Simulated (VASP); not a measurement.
# KScS2 (CuAu-ordered zincblende type (invented)) in VASP: further runs, part 2 of 2

VASP 6.6.1.

## 4. Relaxation of cell and atoms, PBE

This run uses another cell than the first one, of 36.21 Å³/atom, 1.165 times its volume.

Input file INCAR:

```
PREC     = Accurate       # precision mode
ENCUT    = 600            # plane-wave cutoff, eV
EDIFF    = 1E-6           # SCF threshold, eV
ISMEAR   = 0              # smearing method
SIGMA    = 0.1            # smearing width, eV
LREAL    = F              # projectors in reciprocal space
LASPH    = T              # aspherical terms in the spheres
NELM     = 80             # most SCF steps
ALGO     = Normal         # electronic algorithm
ISIF     = 3              # what is computed and relaxed
LWAVE    = F              # write WAVECAR
LCHARG   = F              # write CHGCAR
GGA      = PE             # functional
IBRION   = 2              # ionic algorithm
NSW      = 100            # ionic steps
EDIFFG   = -0.05          # ionic threshold
```

Input file KPOINTS:

```
Automatic mesh
0
Gamma
  4 4 4
```

Input file POSCAR:

```
KScS2
1.0
    4.6785300000      0.0000000000      0.0000000000
    0.0000000000      4.6785300000      0.0000000000
    0.0000000000      0.0000000000      6.6164300000
K Sc S
1 1 2
Direct
    0.0000000000      0.0000000000      0.0000000000
    0.5000000000      0.5000000000      0.5000000000
    0.0000000000      0.5000000000      0.2500000000
    0.5000000000      0.0000000000      0.7500000000
```

Launch:

```bash
cat potpaw_PBE.64/K_sv/POTCAR potpaw_PBE.64/Sc_sv/POTCAR potpaw_PBE.64/S/POTCAR > POTCAR
mpirun -np 1 vasp_std > vasp.out
```

It took 6.6 min on 1 thread of Intel Xeon 6975P-C (Granite Rapids), shared host; peak memory 0.34 GiB.

Results (log left out):

```
Free energy                            : -21.7225 eV
Relaxed volume                         : 31.11 Å³/atom
Relaxed cell                           : a = 4.115 Å, b = 4.115 Å, c = 7.349 Å, α = 90.00°, β = 90.00°, γ = 90.00°
Space group after relaxing (to 0.05 Å) : P-4m2 (No. 115)
Energy gained by relaxing              : 525.4 meV/atom
Ionic steps                            : 12
Pressure after relaxing                : 0.1 GPa
Largest force after relaxing           : 0.033 eV/Å
Band gap on the k mesh                 : 2.62 eV, indirect (least direct gap 2.84 eV)
```

Forces in eV/Å, atoms in the order of the input:
```
K    0.000  0.000  0.000
Sc   0.000  0.000  0.000
S    0.000  0.000 -0.033
S    0.000  0.000  0.033
```

Stress tensor (GPa, compression positive):
```
 0.11  0.00  0.00
 0.00  0.11  0.00
 0.00  0.00 -0.04
```

The path:
| step | energy change (eV) | largest force (eV/Å) | pressure (GPa) | volume (Å³) |
| --- | --- | --- | --- | --- |
| 1 | 0.0000 | 2.7376 | -4.99 | 144.82 |
| 2 | -1.1326 | 2.2777 | -0.84 | 122.46 |
| 3 | -1.3377 | 1.5990 | 4.75 | 109.47 |
| 4 | -1.8091 | 0.1275 | 4.26 | 113.22 |
| 5 | -1.8494 | 0.4189 | 4.43 | 114.68 |
| 6 | -1.9866 | 0.1906 | -1.71 | 131.78 |
| 7 | -2.0117 | 0.0292 | -0.25 | 126.52 |
| 8 | -2.0414 | 0.0319 | -0.24 | 126.79 |
| 9 | -2.0881 | 0.2051 | -0.21 | 127.22 |
| 10 | -2.0890 | 0.2316 | -0.21 | 127.24 |
| 11 | -2.0981 | 0.1393 | -0.08 | 125.87 |
| 12 | -2.1016 | 0.0333 | 0.06 | 124.43 |

Final structure:
```
CELL_PARAMETERS angstrom
4.11473 0.00000 0.00000
0.00000 4.11473 0.00000
0.00000 0.00000 7.34903
ATOMIC_POSITIONS crystal
K 0.00000 0.00000 0.00000
Sc 0.50000 0.50000 0.50000
S 0.00000 0.50000 0.31433
S 0.50000 0.00000 0.68567
```

Levels at points of the mesh, in eV from the valence-band top:
```tsv
k point	band 13	band 14	band 15	band 16	band 17	band 18	band 19	band 20
(0.00, 0.00, 0.00)	-1.30	-1.24	0.00	0.00	3.21	3.26	3.38	3.85
(0.50, 0.00, 0.00)	-1.35	-1.18	-0.73	-0.09	3.13	3.73	3.83	4.03
(0.50, 0.50, 0.00)	-1.35	-0.69	-0.69	-0.21	2.63	2.63	3.38	3.74
(0.00, 0.00, 0.50)	-1.29	-1.29	-0.02	-0.02	3.08	3.38	3.53	4.82
(0.50, 0.00, 0.50)	-1.34	-1.19	-0.48	-0.10	3.16	3.78	3.81	4.14
(0.50, 0.50, 0.50)	-1.45	-0.68	-0.68	-0.50	2.62	2.62	3.44	3.45
```

Caveat: the relaxation stopped at a loose force limit of 0.05 eV/Å, so its end isn't a converged minimum. A k mesh can miss the band edges.

## 5. Single point, PBE (strain xx of -0.005, then relaxed in part)

Input file INCAR:

```
ALGO = Normal ; EDIFF = 1E-7
ENCUT = 520 ; GGA = PE
ISIF = 2 ; ISMEAR = 0
LASPH = T ; LCHARG = F
LREAL = F ; LWAVE = F
NBANDS = 24 ; NELM = 100
PREC = Accurate ; SIGMA = 0.01
```

Input file KPOINTS:

```
k-points
0
Gamma
  4 4 4
```

Input file POSCAR:

```
KScS2
1.0
    4.0982459761      0.0000000000      0.0000000000
    0.0000000000      4.1188401770      0.0000000000
    0.0000000000      0.0000000000      7.3199842285
K Sc S
1 1 2
Direct
    0.0000000000      0.0000000000      0.0003297875
    0.5000000000      0.5000000000      0.5003920232
    0.0000000000      0.5000000000      0.3131280899
    0.5000000000      0.0000000000      0.6861500994
```

Launch:

```bash
cat potpaw_PBE.64/K_sv/POTCAR potpaw_PBE.64/Sc_sv/POTCAR potpaw_PBE.64/S/POTCAR > POTCAR
mpirun -np 1 vasp_std > vasp.out
```

It took 81 s on 1 thread of Intel Xeon Platinum 8488C (Sapphire Rapids), shared host; peak memory 0.26 GiB.

Results (log left out):

```yaml
Free_energy: -21.7212 eV
Pressure: 0.2 GPa
Largest_force: 0.017 eV/Å
Band_gap_on_the_k_mesh: 2.60 eV, indirect (least direct gap 2.84 eV)
```

Forces on the atoms (eV/Å):
```
K    0.000  0.000  0.000
Sc   0.000  0.000  0.000
S    0.000  0.000 -0.017
S    0.000  0.000  0.016
```

Stress tensor (GPa, compression positive):
```
0.34 0.00 0.00
0.00 0.15 0.00
0.00 0.00 0.23
```

Levels at points of the mesh, in eV from the valence-band top:
```csv
k point,band 14,band 15,band 16,band 17,band 18,band 19
"(0.00, 0.00, 0.00)",-1.25,-0.04,0.00,3.20,3.27,3.37
"(0.50, 0.00, 0.00)",-1.20,-0.76,-0.12,3.14,3.71,3.83
"(0.00, 0.50, 0.00)",-1.20,-0.75,-0.09,3.11,3.73,3.82
"(0.50, 0.50, 0.00)",-0.72,-0.70,-0.23,2.61,2.62,3.38
"(0.00, 0.00, 0.50)",-1.30,-0.06,-0.02,3.07,3.37,3.54
"(0.50, 0.00, 0.50)",-1.21,-0.51,-0.13,3.17,3.76,3.81
"(0.00, 0.50, 0.50)",-1.20,-0.49,-0.10,3.15,3.78,3.81
"(0.50, 0.50, 0.50)",-0.71,-0.69,-0.52,2.60,2.60,3.42
```

Caveat: the cell differs from its parent crystal (strain xx of -0.005, then relaxed in part). A k mesh can miss the band edges.

## 6. Relaxation of the atoms, PBE (strain xx of -0.005)

Input file INCAR:

```
SYSTEM = KScS2
ALGO = Normal
EDIFF = 1E-7
EDIFFG = -0.002
ENCUT = 520
GGA = PE
IBRION = 2
ISIF = 2
ISMEAR = 0
LASPH = .TRUE.
LCHARG = .FALSE.
LREAL = .FALSE.
LWAVE = .FALSE.
NELM = 100
NSW = 50
PREC = Accurate
SIGMA = 0.01
```

Input file KPOINTS:

```
k-points
0
G
  4 4 4
  0 0 0
```

Input file POSCAR:

```
KScS2
1.0
    4.0982459761      0.0000000000      0.0000000000
    0.0000000000      4.1188401770      0.0000000000
    0.0000000000      0.0000000000      7.3199842285
K Sc S
1 1 2
Direct
    0.0000000000      0.0000000000      0.0000000000
    0.5000000000      0.5000000000      0.5000000000
    0.0000000000      0.5000000000      0.3140126202
    0.5000000000      0.0000000000      0.6859873798
```

Potentials or basis: VASP PAW PBE potentials, release 64 (K_sv, Sc_sv, S).

Launch:

```bash
cat potpaw_PBE.64/K_sv/POTCAR potpaw_PBE.64/Sc_sv/POTCAR potpaw_PBE.64/S/POTCAR > POTCAR
mpirun -np 1 vasp_std > vasp.out
```

Wall time 4.7 min (1 thread of Intel Xeon Platinum 8488C (Sapphire Rapids), shared host); peak memory 0.25 GiB.

It converged, with:

```
Free energy               : -21.7213 eV
Energy gained by relaxing : 0.1 meV/atom
Ionic steps               : 9
Pressure after relaxing   : 0.2 GPa
Band gap on the k mesh    : 2.60 eV, indirect (least direct gap 2.84 eV)
```

Stress tensor (GPa, compression positive):
```
0.31 0.00 0.00
0.00 0.12 0.00
0.00 0.00 0.21
```

Step by step:
```csv
step,energy change (eV),largest force (eV/Å),pressure (GPa)
1,0.0000,0.0833,0.29
2,-0.0004,0.0362,0.26
3,-0.0004,0.0256,0.24
4,-0.0005,0.0107,0.23
5,-0.0005,0.0054,0.21
6,-0.0005,0.0040,0.21
7,-0.0005,0.0040,0.21
8,-0.0005,0.0030,0.21
9,-0.0005,0.0012,0.21
```

Final structure:
```yaml
crystal:
  lattice:
    - [4.09825, 0.00000, 0.00000]
    - [0.00000, 4.11884, 0.00000]
    - [0.00000, 0.00000, 7.31998]
  atoms:
    - { symbol: K, position: [0.00000, 0.00000, 0.00033] }
    - { symbol: Sc, position: [0.50000, 0.50000, 0.50038] }
    - { symbol: S, position: [0.00000, 0.50000, 0.31287] }
    - { symbol: S, position: [0.50000, 0.00000, 0.68641] }
```

Levels at points of the mesh, in eV from the valence-band top:
```csv
k point,band 14,band 15,band 16,band 17,band 18,band 19
"(0.00, 0.00, 0.00)",-1.25,-0.04,0.00,3.20,3.27,3.37
"(0.50, 0.00, 0.00)",-1.20,-0.77,-0.12,3.14,3.71,3.82
"(0.00, 0.50, 0.00)",-1.20,-0.75,-0.09,3.11,3.73,3.82
"(0.50, 0.50, 0.00)",-0.72,-0.70,-0.23,2.61,2.62,3.38
"(0.00, 0.00, 0.50)",-1.30,-0.06,-0.02,3.07,3.37,3.54
"(0.50, 0.00, 0.50)",-1.20,-0.51,-0.13,3.17,3.76,3.81
"(0.00, 0.50, 0.50)",-1.20,-0.50,-0.10,3.14,3.78,3.80
"(0.50, 0.50, 0.50)",-0.71,-0.69,-0.53,2.60,2.60,3.42
```

Caveat: the cell differs from its parent crystal (strain xx of -0.005). A k mesh can miss the band edges.

## 7. The runs side by side

```tsv
task	level	cell	k mesh	cutoff (eV)	smearing	gap on the mesh (eV)	pressure (GPa)	largest force (eV/Å)
single point	PBE	a = 4.122, b = 4.122, c = 7.314 Å, 4 atoms	4 × 4 × 4	520	gaussian 0.1 eV	2.62	0.1	0.02
single point	r2SCAN	a = 4.119, b = 4.119, c = 7.320 Å, 4 atoms	6 × 6 × 4	520	gaussian 0.01 eV	2.93	-0.3	-
relaxation of cell and atoms	PBE	relaxed from a = 4.679, b = 4.679, c = 6.616 Å, 4 atoms	4 × 4 × 4	600	gaussian 0.1 eV	2.62	0.1	0.03
single point	PBE	a = 4.098, b = 4.119, c = 7.320 Å, 4 atoms	4 × 4 × 4	520	gaussian 0.01 eV	2.60	0.2	0.02
relaxation of the atoms	PBE	atoms relaxed from a = 4.098, b = 4.119, c = 7.320 Å, 4 atoms	4 × 4 × 4	520	gaussian 0.01 eV	2.60	0.2	-
```

Alike in all rows: potentials or basis VASP PAW PBE potentials, release 64 (K_sv, Sc_sv, S); no spin polarisation.

Caveats: the PAW data sets were made with another functional, which shifts forces and pressure a little (some runs); the relaxation stopped at a loose force limit of 0.05 eV/Å, so its end isn't a converged minimum (some runs).

Total energies depend on the potentials used, so only differences within one code and one set of settings carry meaning.
